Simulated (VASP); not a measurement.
Input:

```
Br
1.0
    2.24000    -3.33500     0.00000
    2.24000     3.33500     0.00000
    0.00000     0.00000     8.72000
Br
4
Cartesian
  3.86859  -0.00453   7.76880
  2.86209  -0.00820   3.35543
  1.62497  -0.00306   5.33354
  0.60435   0.01578   0.98223
```

All values below come from PBE GGA, VASP's PBE PAW potentials (set 64) (plane waves; VASP 6.6.1). Settings: 300 eV cut-off, 5×5×3 Γ-centred mesh, Gaussian smearing of 0.020 eV, potentials Br.

Energy and stress use the plane-wave basis of the starting cell.

### Question
The ions, cell shape and volume are relaxed. Predict the relaxed structure.

### Answer

```
Br
1.0
    2.14348    -3.85576     0.00009
    2.14309     3.85545    -0.00105
   -0.00043    -0.00147     8.68700
Br
4
Direct
  0.85586   0.85637   0.88154
  0.64399   0.64364   0.38161
  0.36058   0.35929   0.61849
  0.13957   0.14071   0.11835
```
This is the Cmce (64) structure of molecular bromine, up to small displacements left over from the start. Because of them, a symmetry search at a tolerance of 0.03 Å finds only the polar subgroup Cmc2_1 (36).

### Question
How do energy and volume change from the first to the last step?

### Answer
The energy (σ→0) changes by -38.0 meV/atom and the volume by +10.2 %, in 29 ionic steps.

The structure is a typed Br crystal. In the starting cell atoms are displaced from their ideal sites. This run relaxes it. The run is one of a series of settings (EDIFFG = -0.01, IBRION = 2, ISIF = 3, NSW = 50 against the base run), some of them coarse on purpose.
